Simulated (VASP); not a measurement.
# RbLiH2 (R-3m) in VASP: further runs

The runs below take RbLiH2 through single point, relaxation of cell and atoms, with PBEsol.

All numbers are computed with VASP 6.6.1; they aren't measurements. Logs are shortened: lines on timing, memory, paths and dates and some standing lists are left out, and cuts for length are marked.

**1. The crystal as given**

It takes space group R-3m (No. 166, trigonal). The conventional cell has a = 3.527 Å, b = 3.527 Å, c = 18.175 Å, α = 90.00°, β = 90.00°, γ = 120.00°. Li (site symmetry -3m) is surrounded by 6 H at 2.32 Å. Around Rb (site symmetry -3m) lie 6 H at 2.80 Å. H (site symmetry 3m) has 3 Li at 2.32 Å as nearest neighbours.

The cell was built by a generator and needn't be a form met in nature.

**2. Single point, PBEsol**

The input, INCAR:

```
SYSTEM = RbLiH2
  ALGO = Normal
  EDIFF = 1E-6
  ENCUT = 520
  GGA = PS
  ISIF = 2
  ISMEAR = 0
  LASPH = .TRUE.
  LCHARG = .FALSE.
  LREAL = .FALSE.
  LWAVE = .FALSE.
  NBANDS = 15
  NELM = 80
  PREC = Accurate
  SIGMA = 0.1
```

The input, KPOINTS:

```
k-points
0
G
  6 6 6
  0 0 0
```

The input, POSCAR:

```
RbLiH2
1.0
    1.7634681675      1.0181389934      6.0582360711
   -1.7634681675      1.0181389934      6.0582360711
    0.0000000000     -2.0362774703      6.0582361579
Li Rb H
1 1 2
Direct
    1.0000000000      0.0000000000      0.0000000000
    0.5000000000      0.5000000000      0.5000000000
    0.2721119446      0.2721119446      0.2721119446
    0.7278880554      0.7278880554      0.7278880554
```

Potentials or basis: VASP PAW PBE potentials, release 64 (Li_sv, Rb_sv, H).

Launch:

```
$ cat potpaw_PBE.64/Li_sv/POTCAR potpaw_PBE.64/Rb_sv/POTCAR potpaw_PBE.64/H/POTCAR > POTCAR
$ mpirun -np 1 vasp_std > vasp.out
```

OUTCAR:

```text
SYSTEM = RbLiH2
   EDIFF = 1E-6
   ENCUT = 520
   GGA = PS
   ISIF = 2
   ISMEAR = 0
   LASPH = .TRUE.
   LREAL = .FALSE.
   NELM = 80
   PREC = Accurate

 ion  position               nearest neighbor table
   1  0.000  0.000  0.000-   2 3.65   2 3.65   2 3.65   2 3.65   2 3.65   2 3.65
   2  0.500  0.500  0.500-   3 2.80   3 2.80   4 2.80   4 2.80   3 2.80   4 2.80   1 3.65   1 3.65
                             1 3.65   1 3.65   1 3.65   1 3.65
   3  0.272  0.272  0.272-   2 2.80   2 2.80   2 2.80
   4  0.728  0.728  0.728-   2 2.80   2 2.80   2 2.80

  LATTYP: Found a trigonal (rhomboedric) cell.
 ALAT       =     6.3912949612
 COS(alpha) =     0.8477394048

  Lattice vectors:

 A1 = (   1.7634681675,   1.0181389934,   6.0582360711)
 A2 = (  -1.7634681675,   1.0181389934,   6.0582360711)
 A3 = (   0.0000000000,  -2.0362774703,   6.0582361579)

Analysis of symmetry for initial positions (statically):
=====================================================================
 Subroutine PRICEL returns:
 Original cell was already a primitive cell.

 Routine SETGRP: Setting up the symmetry group for a
 trigonal (rhombohedral) supercell.

 Subroutine GETGRP returns: Found 12 space group operations
 (whereof 12 operations were pure point group operations)
 out of a pool of 12 trial point group operations.

The static configuration has the point symmetry D_3d.

Analysis of symmetry for dynamics (positions and initial velocities):
=====================================================================
 Subroutine PRICEL returns:
 Original cell was already a primitive cell.

 Routine SETGRP: Setting up the symmetry group for a
 trigonal (rhombohedral) supercell.

 Subroutine GETGRP returns: Found 12 space group operations
 (whereof 12 operations were pure point group operations)
 out of a pool of 12 trial point group operations.

The dynamic configuration has the point symmetry D_3d.

 Subroutine INISYM returns: Found 12 space group operations
 (whereof 12 operations are pure point group operations),
 and found     1 'primitive' translations

----------------------------------------------------------------------------------------

                                     Primitive cell

  volume of cell :      65.2638

  direct lattice vectors                    reciprocal lattice vectors
     1.763468167  1.018138993  6.058236071     0.283532195  0.163697391  0.055021511
    -1.763468167  1.018138993  6.058236071    -0.283532195  0.163697391  0.055021511
     0.000000000 -2.036277470  6.058236158     0.000000000 -0.327394776  0.055021525

  length of vectors
     6.391294961  6.391294961  6.391294961     0.331986006  0.331986006  0.331986006

  position of ions in fractional coordinates (direct lattice)
     0.000000000  0.000000000  0.000000000
     0.500000000  0.500000000  0.500000000
     0.272111945  0.272111945  0.272111945
     0.727888055  0.727888055  0.727888055

  ion indices of the primitive-cell ions
   primitive index   ion index
                 1           1
                 2           2
                 3           3
                 4           4

----------------------------------------------------------------------------------------

 KPOINTS: k-points

Automatic generation of k-mesh.
 Grid dimensions read from file:
 generate k-points for:    6    6    6

 Generating k-lattice:

  Cartesian coordinates                     Fractional coordinates (reciprocal lattice)
     0.047255366  0.027282898  0.009170252     0.166666667  0.000000000 -0.000000000
    -0.047255366  0.027282898  0.009170252     0.000000000  0.166666667 -0.000000000
     0.000000000 -0.054565796  0.009170254     0.000000000  0.000000000  0.166666667

  Length of vectors
     0.055331001  0.055331001  0.055331001

  Shift w.r.t. Gamma in fractional coordinates (k-lattice)
     0.000000000  0.000000000  0.000000000

 Subroutine IBZKPT returns following result:
 ===========================================

 Found     32 irreducible k-points:

 Following reciprocal coordinates:
            Coordinates               Weight
  0.000000  0.000000  0.000000      1.000000
  0.166667  0.000000 -0.000000      6.000000
  0.333333  0.000000 -0.000000      6.000000
  0.500000  0.000000 -0.000000      3.000000
  0.166667  0.166667 -0.000000      6.000000
  0.333333  0.166667 -0.000000     12.000000
[... 16 lines left out ...]
  0.500000  0.500000  0.166667      6.000000
 -0.333333  0.500000  0.166667     12.000000
 [... further k-points ...]
   k-points           NKPTS =     32   k-points in BZ     NKDIM =     32   number of bands    NBANDS=     15
   number of dos      NEDOS =    301   number of ions     NIONS =      4
   total plane-waves  NPLWV = 110592
   dimension x,y,z NGX =    48 NGY =   48 NGZ =   48
   dimension x,y,z NGXF=    96 NGYF=   96 NGZF=   96
   ions per type =               1   1   2
   NGX,Y,Z   is equivalent  to a cutoff of  12.49, 12.49, 12.49 a.u.
   NGXF,Y,Z  is equivalent  to a cutoff of  24.97, 24.97, 24.97 a.u.
 SYSTEM =  RbLiH2
   PREC   = accura    normal or accurate (medium, high low for compatibility)
   ISTART =      0    job   : 0-new  1-cont  2-samecut
   ICHARG =      2    charge: 1-file 2-atom 10-const
   ISPIN  =      1    spin polarized calculation?
   LNONCOLLINEAR =      F non collinear calculations
   LSORBIT =      F    spin-orbit coupling
   LASPH  =      T    aspherical Exc in radial PAW
   ENCUT  =  520.0 eV  38.22 Ry    6.18 a.u.  11.88 11.88 11.88*2*pi/ulx,y,z
   NELM   =     80;   NELMIN=  2; NELMDL= -5     # of ELM steps
   EDIFF  = 0.1E-05   stopping-criterion for ELM
   LREAL  =      F    real-space projection
   EDIFFG = 0.1E-04   stopping-criterion for IOM
   NSW    =      0    number of steps for IOM
   IBRION =     -1    ionic relax: 0-MD 1-quasi-New 2-CG
   NFREE  =      0    steps in history (QN), initial steepest desc. (CG)
   ISIF   =      2    stress and relaxation
   ISYM   =      2    0-nonsym 1-usesym 2-fastsym
   POTIM  = 0.5000    time-step for ionic-motion
   TEBEG  =    0.0;   TEEND  =   0.0 temperature during run
   PSTRESS=    0.0 pullay stress
   NELECT =      14.0000    total number of electrons
   NUPDOWN=      -1.0000    fix difference up-down
   EMIN   =  10.00;   EMAX   =-10.00  energy-range for DOS
   EFERMI =   0.00;   METHOD = LEGACY
   ISMEAR =     0;   SIGMA  =   0.10  broadening in eV -4-tet -1-fermi 0-gaus
   EFERMI_NEDOS =   21; number of points for ismear=-14 and -15
   IALGO  =     38    algorithm
   IMIX   =      4    mixing-type and parameters
     AMIX     =   0.40;   BMIX     =  1.00
     AMIX_MAG =   1.60;   BMIX_MAG =  1.00
  volume/ion in A,a.u.               =      16.32       110.11
  Fermi-wavevector in a.u.,A,eV,Ry     =   0.980002  1.851935 13.067080  0.960403
  Thomas-Fermi vector in A             =   2.110898
   LORBIT       =      0    0 simple, 1 ext, 2 COOP (PROOUT), +10 PAW based schemes
   GGA     = PS    functional components
   LHFCALC =     F    Hartree Fock is set to
   AEXX    =    0.0000 exact exchange contribution
   IVDW    =     0    specifies the selected vdW correction
   LEPSILON=     F    determine dielectric tensor
   LRPA    =     F    only Hartree local field effects (RPA)
 non-spin polarized calculation
 Gauss-broadening in eV      SIGMA  =   0.10
  energy-cutoff  :      520.00
  volume of cell :       65.26
 maximum number of plane-waves:      1810
   NGX = 23   NGY = 23   NGZ = 23

 number of electron      14.0000004 magnetization

 Free energy of the ion-electron system (eV)
  ---------------------------------------------------
  ext. energy  EPLUGINS =         0.00000000
  ---------------------------------------------------
  free energy    TOTEN  =       -10.00866051 eV

  energy without entropy =      -10.00866051  energy(sigma->0) =      -10.00866051

 E-fermi :   0.1057     XC(G=0):  -7.9901

 val. band max:       -0.3377250437   @ k =   0.5000   0.0000  -0.0000
 cond. band min:       2.1527919079   @ k =   0.5000   0.5000  -0.0000
 fundamental gap:      2.4905169516
 Fermi energy:         0.1057064201

 k-point     1 :       0.0000    0.0000    0.0000
  band No.  band energies     occupation
      1     -44.7521      2.00000
      2     -27.0934      2.00000
      3     -11.2147      2.00000
      4     -10.4975      2.00000
      5     -10.4975      2.00000
      6      -3.7324      2.00000
      7      -0.8004      2.00000
      8       2.1542      0.00000
      9       6.5921      0.00000
     10       6.5921      0.00000
     11       8.6447      0.00000
     12       8.6608      0.00000
     13       9.4903      0.00000
     14       9.4903      0.00000
     15       9.6852      0.00000

 k-point     2 :       0.1667    0.0000   -0.0000
  band No.  band energies     occupation
      1     -44.7515      2.00000
      2     -27.0393      2.00000
      3     -11.1205      2.00000
      4     -10.9544      2.00000
      5     -10.5891      2.00000
      6      -3.3107      2.00000
      7      -0.8224      2.00000
      8       2.9362      0.00000
      9       5.2098      0.00000
     10       7.3687      0.00000
     11       7.4006      0.00000
     12       8.3070      0.00000
     13       8.3931      0.00000
     14       8.6897      0.00000
     15       9.6569      0.00000
[... 365 lines left out ...]
      3     -11.7481      2.00000
      4     -10.9341      2.00000
      5     -10.7648      2.00000
      6      -2.1329      2.00000
      7      -1.0025      2.00000
      8       2.9745      0.00000
      9       4.3570      0.00000
     10       5.6276      0.00000
     11       6.8564      0.00000
     12       8.1041      0.00000
     13       8.5056      0.00000
     14       8.6400      0.00000
     15       9.5226      0.00000

 k-point    24 :      -0.3333    0.5000    0.1667
  band No.  band energies     occupation
      1     -44.7499      2.00000
      2     -26.8711      2.00000
      3     -11.9148      2.00000
      4     -11.0943      2.00000
      5     -10.8273      2.00000
      6      -1.7052      2.00000
      7      -0.6828      2.00000
      8       2.8994      0.00000
      9       4.1746      0.00000
     10       5.1879      0.00000
     11       5.6210      0.00000
     12       6.7991      0.00000
     13       8.2057      0.00000
     14       9.2508      0.00000
     15      10.7589      0.00000

 [... further k-points ...]
[... 5 lines left out ...]
  --------------------------------------------------------------------------------------
  -------------------------------------------------------------------------------------
  Total       -0.1309026     -0.1309026     -0.1248822     -0.0000000      0.0000000      0.0000000
  in kB       -3.2135635     -3.2135635     -3.0657671     -0.0000000      0.0000000      0.0000000
  external PRESSURE =      -3.1642981 kB  Pullay stress =       0.0000000 kB

 VOLUME and BASIS-vectors are now :
 -----------------------------------------------------------------------------
  energy-cutoff  :      520.00
  volume of cell :       65.26
      direct lattice vectors                 reciprocal lattice vectors
     1.763468167  1.018138993  6.058236071     0.283532195  0.163697391  0.055021511
    -1.763468167  1.018138993  6.058236071    -0.283532195  0.163697391  0.055021511
     0.000000000 -2.036277470  6.058236158     0.000000000 -0.327394776  0.055021525

 POSITION                                       TOTAL-FORCE (eV/Angst)
 -----------------------------------------------------------------------------------
      0.00000      0.00000      0.00000        -0.000000     -0.000000     -0.000000
      0.00000      0.00000      9.08735         0.000000     -0.000000      0.000000
      0.00000      0.00000      4.94556        -0.000000     -0.000000     -0.006013
      0.00000      0.00000     13.22915        -0.000000      0.000000      0.006013
 -----------------------------------------------------------------------------------
    total drift:                                0.000000      0.000000     -0.000000

  FREE ENERGIE OF THE ION-ELECTRON SYSTEM (eV)
  ---------------------------------------------------
  free  energy   TOTEN  =       -10.0086605067 eV

  energy  without entropy=      -10.0086605067  energy(sigma->0) =      -10.00866051
```

It took 33 s on 1 thread of Intel Xeon 6975P-C (Granite Rapids), shared host; peak memory 0.31 GiB.

Results:

| Item | Value |
| --- | --- |
| Free energy | -10.0087 eV |
| Largest force | 0.006 eV/Å |
| Band gap on the k mesh | 2.49 eV, indirect (least direct gap 2.64 eV) |

Forces in eV/Å, atoms in the order of the input:
```
Li   0.000  0.000  0.000
Rb   0.000  0.000  0.000
H    0.000  0.000 -0.006
H    0.000  0.000  0.006
```

Caveat: the cutoff is under 1.25 times the usual one of these potentials, so pressure, stress and relaxed cells hold a basis-set (Pulay) error; the PAW data sets were made with another functional, which shifts forces and pressure a little. A hybrid or GW would open this gap; PBEsol tends to underestimate it.

**3. Relaxation of cell and atoms, PBEsol**

This run uses another cell than the first one, of 16.39 Å³/atom, 1.004 times its volume.

The input, INCAR:

```
ALGO = Normal
EDIFF = 1E-6
EDIFFG = -0.05
ENCUT = 600
GGA = PS
IBRION = 2
ISIF = 3
ISMEAR = 0
LASPH = T
LCHARG = F
LREAL = F
LWAVE = F
NELM = 80
NSW = 100
PREC = Accurate
SIGMA = 0.1
```

The input, KPOINTS:

```
k-points
0
Gamma
  6 6 6
```

The input, POSCAR:

```
RbLiH2
1.0
    1.7960510000      1.0369510000      5.8658790000
   -1.7960510000      1.0369510000      5.8658790000
    0.0000000000     -2.0739010000      5.8658790000
Li Rb H
1 1 2
Direct
    1.0000000000      0.0000000000      0.0000000000
    0.5000000000      0.5000000000      0.5000000000
    0.2500000000      0.2500000000      0.2500000000
    0.7500000000      0.7500000000      0.7500000000
```

Potentials or basis: VASP PAW PBE potentials, release 64 (Li_sv, Rb_sv, H).

Launch:

```
$ cat potpaw_PBE.64/Li_sv/POTCAR potpaw_PBE.64/Rb_sv/POTCAR potpaw_PBE.64/H/POTCAR > POTCAR
$ mpirun -np 1 vasp_std > vasp.out
```

It took 2.4 min on 1 thread of Intel Xeon 6975P-C (Granite Rapids), shared host; peak memory 0.39 GiB.

It converged, with:

```
Free energy                            : -10.0093 eV
Relaxed volume                         : 15.90 Å³/atom
Relaxed cell                           : a = 6.381 Å, b = 6.381 Å, c = 6.381 Å, α = 31.67°, β = 31.67°, γ = 31.67°
Space group after relaxing (to 0.05 Å) : R-3m (No. 166)
Energy gained by relaxing              : 115.0 meV/atom
Ionic steps                            : 7
Pressure after relaxing                : 0.1 GPa
Band gap on the k mesh                 : 2.46 eV, indirect (least direct gap 2.58 eV)
```

Stress tensor (GPa, compression positive):
```
 0.24  0.00  0.00
 0.00  0.24  0.00
 0.00  0.00 -0.12
```

Step by step:
```tsv
step	energy change (eV)	largest force (eV/Å)	pressure (GPa)	volume (Å³)
1	0.0000	1.1344	2.73	65.55
2	-0.1469	0.8889	1.23	68.23
3	-0.3124	0.3914	-1.35	74.91
4	-0.3179	0.3141	-1.70	76.19
5	-0.3671	0.2636	-1.47	73.60
6	-0.4548	0.0796	-0.40	66.14
7	-0.4599	0.0017	0.12	63.61
```

Final structure:
```xyz
4
Lattice="1.7412 1.0053 6.0562 -1.7412 1.0053 6.0562 0.0000 -2.0106 6.0562" Properties=species:S:1:pos:R:3 pbc="T T T"
Li    1.7412    1.0053    6.0562
Rb    0.0000    0.0000    9.0843
H     0.0000    0.0000    4.9471
H     0.0000    0.0000   13.2216
```

Levels at points of the mesh, in eV from the valence-band top:
```csv
k point,band 5,band 6,band 7,band 8,band 9,band 10
"(0.00, 0.00, 0.00)",-10.17,-3.48,-0.51,2.46,6.93,6.93
"(0.50, 0.00, 0.00)",-10.52,-1.75,0.00,2.58,3.92,5.19
"(0.50, 0.50, 0.00)",-10.53,-1.05,-0.91,2.46,4.85,5.38
"(0.50, 0.50, 0.50)",-10.17,-2.52,-2.02,3.50,6.89,6.89
```

Caveat: the cutoff is under 1.25 times the usual one of these potentials, so pressure, stress and relaxed cells hold a basis-set (Pulay) error; the PAW data sets were made with another functional, which shifts forces and pressure a little; the relaxation stopped at a loose force limit of 0.05 eV/Å, so its end isn't a converged minimum.
